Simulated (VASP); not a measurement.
# C (Fd-3m) in VASP: single point with HSE06

Aim: the single point of C with HSE06.

Program: VASP 6.6.1. These are calculated values, not measurements. Logs are shortened: lines on timing, memory, paths and dates and some standing lists are left out, and cuts for length are marked.

### 1 The cell of the first run

The structure is cubic, space group Fd-3m (No. 227). Conventional cell: a = 3.554 Å, b = 3.554 Å, c = 3.554 Å, α = 90.00°, β = 90.00°, γ = 90.00°. C (site symmetry -43m) has 4 C at 1.54 Å within 2.1 Å.

### 2 Single point, HSE06

File POSCAR:

```
C
1.0
   -3.5537618600      3.5537618600      3.5537618600
    3.5537618600     -3.5537618600      3.5537618600
    3.5537618600      3.5537618600     -3.5537618600
C
32
Direct
    0.0000000000      0.0000000000      0.0000000000
    0.0000000000      0.2500000000      0.7500000000
    0.0000000000      0.5000000000      0.5000000000
    0.0000000000      0.7500000000      0.2500000000
    0.2500000000      0.0000000000      0.7500000000
    0.2500000000      0.2500000000      0.5000000000
    0.2500000000      0.5000000000      0.2500000000
    0.2500000000      0.7500000000      0.0000000000
    0.5000000000      0.0000000000      0.5000000000
    0.5000000000      0.2500000000      0.2500000000
    0.5000000000      0.5000000000      0.0000000000
    0.5000000000      0.7500000000      0.7500000000
    0.7500000000      0.0000000000      0.2500000000
    0.7500000000      0.2500000000      0.0000000000
    0.7500000000      0.5000000000      0.7500000000
    0.7500000000      0.7500000000      0.5000000000
    0.0000000000      0.0000000000      0.7500000000
    0.0000000000      0.2500000000      0.5000000000
    0.0000000000      0.5000000000      0.2500000000
    0.0000000000      0.7500000000      0.0000000000
    0.2500000000      0.0000000000      0.5000000000
    0.2500000000      0.2500000000      0.2500000000
    0.2500000000      0.5000000000      0.0000000000
    0.2500000000      0.7500000000      0.7500000000
    0.5000000000      0.0000000000      0.2500000000
    0.5000000000      0.2500000000      0.0000000000
    0.5000000000      0.5000000000      0.7500000000
    0.5000000000      0.7500000000      0.5000000000
    0.7500000000      0.0000000000      0.0000000000
    0.7500000000      0.2500000000      0.7500000000
    0.7500000000      0.5000000000      0.5000000000
    0.7500000000      0.7500000000      0.2500000000
```

File INCAR.step1:

```
ALGO = Normal
EDIFF = 1E-5
ENCUT = 520
GGA = PE
ISIF = 2
ISMEAR = 0
LASPH = True
LREAL = Auto
LUSENCCL = False
LWAVE = True
NBANDS = 86
NELM = 80
PREC = Accurate
SIGMA = 0.01
```

File INCAR.step2:

```
ALGO = Normal
EDIFF = 1E-7
ENCUT = 520
GGA = PE
HFSCREEN = 0.2079
ISIF = 2
ISMEAR = 0
ISTART = 1
LASPH = True
LCHARG = True
LELF = True
LHFCALC = True
LREAL = Auto
LUSENCCL = False
LVHAR = True
LWAVE = False
NBANDS = 86
NELM = 80
PREC = Accurate
PRECFOCK = Fast
SIGMA = 0.01
```

File KPOINTS:

```
k-points
0
Gamma
  1 1 1
```

Potentials or basis: VASP PAW PBE potentials, release 64 (C).

Started as:

```bash
cat potpaw_PBE.64/C/POTCAR > POTCAR
cp INCAR.step1 INCAR
mpirun -np 1 vasp_gam > vasp.out
cp INCAR.step2 INCAR
mpirun -np 1 vasp_gam > vasp.out
```

OUTCAR:

```text
EDIFF = 1E-7
   ENCUT = 520
   GGA = PE
   HFSCREEN = 0.2079
   ISIF = 2
   ISMEAR = 0
   ISTART = 1
   LASPH = True
   LHFCALC = True
   LREAL = Auto
   NELM = 80
   PREC = Accurate
   PRECFOCK = Fast

 ion  position               nearest neighbor table
   1  0.000  0.000  0.000-  17 1.54  20 1.54  22 1.54  29 1.54
   2  0.000  0.250  0.750-  17 1.54  18 1.54  23 1.54  30 1.54
   3  0.000  0.500  0.500-  18 1.54  19 1.54  24 1.54  31 1.54
   4  0.000  0.750  0.250-  19 1.54  20 1.54  21 1.54  32 1.54
   5  0.250  0.000  0.750-  17 1.54  21 1.54  24 1.54  26 1.54
   6  0.250  0.250  0.500-  18 1.54  21 1.54  22 1.54  27 1.54
[... 24 lines left out ...]
  31  0.750  0.500  0.500-   3 1.54  10 1.54  15 1.54  16 1.54
  32  0.750  0.750  0.250-   4 1.54  11 1.54  13 1.54  16 1.54

  LATTYP: Found a body centered cubic cell.
 ALAT       =     7.1075237200

  Lattice vectors:

 A1 = (  -3.5537618600,   3.5537618600,   3.5537618600)
 A2 = (   3.5537618600,  -3.5537618600,   3.5537618600)
 A3 = (   3.5537618600,   3.5537618600,  -3.5537618600)

Analysis of symmetry for initial positions (statically):
=====================================================================
 Subroutine PRICEL returns following result:

  LATTYP: Found a face centered cubic cell.
 ALAT       =     3.5537618600

  Lattice vectors:

 A1 = (   1.7768809300,  -1.7768809300,   0.0000000000)
 A2 = (   0.0000000000,  -1.7768809300,  -1.7768809300)
 A3 = (   1.7768809300,  -0.0000000000,  -1.7768809300)

  16 primitive cells build up your supercell.

 Routine SETGRP: Setting up the symmetry group for a
 body centered cubic supercell.

 Subroutine GETGRP returns: Found 48 space group operations
 (whereof 24 operations were pure point group operations)
 out of a pool of 48 trial point group operations.

The static configuration has the point symmetry T_d .
 The point group associated with its full space group is O_h .

Analysis of symmetry for dynamics (positions and initial velocities):
=====================================================================
 Subroutine PRICEL returns following result:

  LATTYP: Found a face centered cubic cell.
 ALAT       =     3.5537618600

  Lattice vectors:

 A1 = (   1.7768809300,  -1.7768809300,   0.0000000000)
 A2 = (   0.0000000000,  -1.7768809300,  -1.7768809300)
 A3 = (   1.7768809300,  -0.0000000000,  -1.7768809300)

  16 primitive cells build up your supercell.

 Routine SETGRP: Setting up the symmetry group for a
 body centered cubic supercell.

 Subroutine GETGRP returns: Found 48 space group operations
 (whereof 24 operations were pure point group operations)
 out of a pool of 48 trial point group operations.

The dynamic configuration has the point symmetry T_d .
 The point group associated with its full space group is O_h .

 Subroutine INISYM returns: Found 48 space group operations
 (whereof 24 operations are pure point group operations),
 and found    16 'primitive' translations

----------------------------------------------------------------------------------------

                                     Primitive cell

  volume of cell :      11.2203

  direct lattice vectors                    reciprocal lattice vectors
     1.776880930 -1.776880930  0.000000000     0.281391956 -0.281391956  0.281391956
     0.000000000 -1.776880930 -1.776880930    -0.281391956 -0.281391956 -0.281391956
     1.776880930 -0.000000000 -1.776880930     0.281391956  0.281391956 -0.281391956

  length of vectors
     2.512889110  2.512889110  2.512889110     0.487385164  0.487385164  0.487385164

  position of ions in fractional coordinates (direct lattice)
     0.000000000  0.000000000  0.000000000
     0.250000000  0.250000000  0.250000000

  ion indices of the primitive-cell ions
   primitive index   ion index
                 1           1
                 2          17

----------------------------------------------------------------------------------------

 KPOINTS: k-points

Automatic generation of k-mesh.
 Grid dimensions read from file:
 generate k-points for:    1    1    1

 Generating k-lattice:

  Cartesian coordinates                     Fractional coordinates (reciprocal lattice)
     0.000000000  0.140695978  0.140695978     1.000000000  0.000000000  0.000000000
     0.140695978  0.000000000  0.140695978     0.000000000  1.000000000  0.000000000
     0.140695978  0.140695978  0.000000000     0.000000000  0.000000000  1.000000000

  Length of vectors
     0.198974160  0.198974160  0.198974160

  Shift w.r.t. Gamma in fractional coordinates (k-lattice)
     0.000000000  0.000000000  0.000000000

 Subroutine IBZKPT returns following result:
 ===========================================

 Found      1 irreducible k-points:

 Following reciprocal coordinates:
            Coordinates               Weight
  0.000000  0.000000  0.000000      1.000000
   k-points           NKPTS =      1   k-points in BZ     NKDIM =      1   number of bands    NBANDS=     86
   number of dos      NEDOS =    301   number of ions     NIONS =     32
   total plane-waves  NPLWV = 110592
   dimension x,y,z NGX =    48 NGY =   48 NGZ =   48
   dimension x,y,z NGXF=    96 NGYF=   96 NGZF=   96
   ions per type =              32
   NGX,Y,Z   is equivalent  to a cutoff of  12.96, 12.96, 12.96 a.u.
   NGXF,Y,Z  is equivalent  to a cutoff of  25.93, 25.93, 25.93 a.u.
 SYSTEM =  unknown system
   PREC   = accura    normal or accurate (medium, high low for compatibility)
   ISTART =      1    job   : 0-new  1-cont  2-samecut
   ICHARG =      0    charge: 1-file 2-atom 10-const
   ISPIN  =      1    spin polarized calculation?
   LNONCOLLINEAR =      F non collinear calculations
   LSORBIT =      F    spin-orbit coupling
   LASPH  =      T    aspherical Exc in radial PAW
   ENCUT  =  520.0 eV  38.22 Ry    6.18 a.u.  11.44 11.44 11.44*2*pi/ulx,y,z
   NELM   =     80;   NELMIN=  2; NELMDL=  0     # of ELM steps
   EDIFF  = 0.1E-06   stopping-criterion for ELM
   LREAL  =      T    real-space projection
   EDIFFG = 0.1E-05   stopping-criterion for IOM
   NSW    =      0    number of steps for IOM
   IBRION =     -1    ionic relax: 0-MD 1-quasi-New 2-CG
   NFREE  =      0    steps in history (QN), initial steepest desc. (CG)
   ISIF   =      2    stress and relaxation
   ISYM   =      3    0-nonsym 1-usesym 2-fastsym
   POTIM  = 0.5000    time-step for ionic-motion
   TEBEG  =    0.0;   TEEND  =   0.0 temperature during run
   PSTRESS=    0.0 pullay stress
   NELECT =     128.0000    total number of electrons
   NUPDOWN=      -1.0000    fix difference up-down
   EMIN   =  10.00;   EMAX   =-10.00  energy-range for DOS
   EFERMI =   0.00;   METHOD = LEGACY
   ISMEAR =     0;   SIGMA  =   0.01  broadening in eV -4-tet -1-fermi 0-gaus
   EFERMI_NEDOS =   21; number of points for ismear=-14 and -15
   IALGO  =     38    algorithm
   IMIX   =      1    mixing-type and parameters
     AMIX     =   0.40;   BMIX     =  1.00
     AMIX_MAG =   1.60;   BMIX_MAG =  1.00
  volume/ion in A,a.u.               =       5.61        37.86
  Fermi-wavevector in a.u.,A,eV,Ry     =   1.462525  2.763771 29.102564  2.138978
  Thomas-Fermi vector in A             =   2.578728
   LORBIT       =      0    0 simple, 1 ext, 2 COOP (PROOUT), +10 PAW based schemes
   GGA     = PE    functional components
   LHFCALC =     T    Hartree Fock is set to
   PRECFOCK=fast      Normal, Fast or Accurate (Low or Medium for compatibility)
   ENCUT4O =  -1.0   cutoff for four orbital integrals eV
   NKREDX  =     1    reduce k-point grid by
   NKREDY  =     1    reduce k-point grid by
   NKREDZ  =     1    reduce k-point grid by
   AEXX    =    0.2500 exact exchange contribution
   HFSCREEN=    0.2079 screening length (either q_TF or 0.3 A-1)
   HFSCREENC=   0.2079 screening length for correlation (either q_TF or 0.3 A-1)
   ENCUTFOCK=  -1.0 apply spherical cutoff to Coloumb kernel
   IVDW    =     0    specifies the selected vdW correction
   LEPSILON=     F    determine dielectric tensor
   LRPA    =     F    only Hartree local field effects (RPA)
 non-spin polarized calculation
 Gauss-broadening in eV      SIGMA  =   0.01
  energy-cutoff  :      520.00
  volume of cell :      179.53
 maximum number of plane-waves:      2449
 NGX is ok and might be reduce to    48
  NGX = 24; NGY = 24; NGZ = 24

 number of electron     128.0000029 magnetization

 Free energy of the ion-electron system (eV)
  ---------------------------------------------------
  ext. energy  EPLUGINS =         0.00000000
  ---------------------------------------------------
  free energy    TOTEN  =      -334.26301320 eV

  energy without entropy =     -334.26301320  energy(sigma->0) =     -334.26301320

 E-fermi :   9.2151     XC(G=0): -10.8505

 val. band max:        9.1405462820   @ k =   0.0000   0.0000   0.0000
 cond. band min:      15.3105397034   @ k =   0.0000   0.0000   0.0000
 fundamental gap:      6.1699934214
 Fermi energy:         9.2151317014

 k-point     1 :       0.0000    0.0000    0.0000
  band No.  band energies     occupation
      1     -14.3804      2.00000
      2      -9.4988      2.00000
      3      -9.4988      2.00000
      4      -9.4988      2.00000
      5      -9.4988      2.00000
      6      -9.4988      2.00000
[... 68 lines left out ...]
     75      18.7867      0.00000
     76      18.7867      0.00000
 [bands above 76 left out]

------------------------ aborting loop because EDIFF is reached ----------------------------------------

  FORCE on cell =-STRESS in cart. coord.  units (eV):
  Direction    XX          YY          ZZ          XY          YZ          ZX
  --------------------------------------------------------------------------------------
  -------------------------------------------------------------------------------------
  Total        0.1046245      0.1046245      0.1046245      0.0000000     -0.0000000     -0.0000000
  in kB        0.9337252      0.9337252      0.9337252      0.0000000     -0.0000000     -0.0000000
  external PRESSURE =       0.9337252 kB  Pullay stress =       0.0000000 kB

 VOLUME and BASIS-vectors are now :
 -----------------------------------------------------------------------------
  energy-cutoff  :      520.00
  volume of cell :      179.53
      direct lattice vectors                 reciprocal lattice vectors
    -3.553761860  3.553761860  3.553761860     0.000000000  0.140695978  0.140695978
     3.553761860 -3.553761860  3.553761860     0.140695978  0.000000000  0.140695978
     3.553761860  3.553761860 -3.553761860     0.140695978  0.140695978  0.000000000

 POSITION                                       TOTAL-FORCE (eV/Angst)
 -----------------------------------------------------------------------------------
      0.00000      0.00000      0.00000        -0.000000      0.000000      0.000000
      3.55376      1.77688     -1.77688         0.000000      0.000000     -0.000000
      3.55376      0.00000      0.00000         0.000000      0.000000      0.000000
      3.55376     -1.77688      1.77688         0.000000      0.000000      0.000000
      1.77688      3.55376     -1.77688         0.000000      0.000000      0.000000
      1.77688      1.77688      0.00000         0.000000      0.000000      0.000000
[... 24 lines left out ...]
      0.88844      2.66532      2.66532        -0.000000     -0.000000     -0.000000
      0.88844      0.88844      4.44220        -0.000000     -0.000000     -0.000000
 -----------------------------------------------------------------------------------
    total drift:                               -0.000002      0.000005     -0.000004

  FREE ENERGIE OF THE ION-ELECTRON SYSTEM (eV)
  ---------------------------------------------------
  free  energy   TOTEN  =      -334.2630131974 eV

  energy  without entropy=     -334.2630131974  energy(sigma->0) =     -334.26301320
```

Wall time 2 min (1 × NVIDIA H100 80GB with 1 thread of Intel Xeon Platinum 8481C at 2.70GHz (Sapphire Rapids), shared host); peak memory 1.2 GiB.

What came out:

| Item | Value |
| --- | --- |
| Free energy | -334.2630 eV |
| Pressure | 0.1 GPa |
| Band gap on the k mesh | 6.17 eV |

Caveat: the k points lie up to 1.25 Å⁻¹ apart; the PAW data sets were made with another functional, which shifts forces and pressure a little.
